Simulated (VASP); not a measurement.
Set up this calculation in VASP 6.6.1, as the native input.

- Task: single point
- Functional: PBE
- Dispersion: D3(BJ)
- Potentials or basis: VASP PAW PBE potentials, release 64 (B, As, Cl)
- Cutoff: 520 eV
- k mesh: 6 × 6 × 1
- Occupations: gaussian, width 0.1 eV
- Spin: no spin polarisation
- Dipole correction: yes
- Further INCAR settings: ALGO = Fast; EDIFF = 1e-06; NBANDS = 19

The structure of BAsCl2 lies in POSCAR:

```
BAsCl2
1.0
    3.3149900000      0.0000000000      0.0000000000
   -1.6574950000      2.8708655533      0.0000000000
    0.0000000000      0.0000000000     32.0000000000
B As Cl
1 1 2
Direct
    0.3333333333      0.6666666667      0.5105729167
    0.6666666667      0.3333333333      0.4894270833
    0.3333333333      0.6666666667      0.5686979167
    0.6666666667      0.3333333333      0.4203645833
```

The cell was built by a generator and needn't be a form met in nature.

The input as run:

INCAR

```
SYSTEM = BAsCl2
PREC     = Accurate       ! precision mode
ENCUT    = 520            ! plane-wave cutoff, eV
EDIFF    = 1E-6           ! SCF threshold, eV
ISMEAR   = 0              ! smearing method
SIGMA    = 0.1            ! smearing width, eV
LREAL    = .False.        ! projectors in reciprocal space
LASPH    = .True.         ! aspherical terms in the spheres
NELM     = 100            ! most SCF steps
ALGO     = Fast           ! electronic algorithm
ISIF     = 2              ! what is computed and relaxed
LWAVE    = .False.        ! write WAVECAR
LCHARG   = .False.        ! write CHGCAR
LDIPOL   = .True.       
IDIPOL   = 3            
DIPOL    = 0.5 0.5 0.497
GGA      = PE             ! functional
IVDW     = 12             ! dispersion correction
NBANDS   = 19             ! bands
```

KPOINTS

```
regular mesh
0
Gamma
  6 6 1
  0 0 0
```

Potentials or basis: VASP PAW PBE potentials, release 64 (B, As, Cl).

The run is started by

```console
$ cat potpaw_PBE.64/B/POTCAR potpaw_PBE.64/As/POTCAR potpaw_PBE.64/Cl/POTCAR > POTCAR
$ mpirun -np 1 vasp_std > vasp.out
```

It gave:

```
Largest force              : 1.059 eV/Å
Band gap on the k mesh     : 1.18 eV, direct
Dispersion energy per atom : -0.210 eV
```

Wall time 48 s on 1 thread of Intel(R) Xeon(R) 6975P-C (Granite Rapids), with other jobs on the host, peak memory 0.47 GiB.
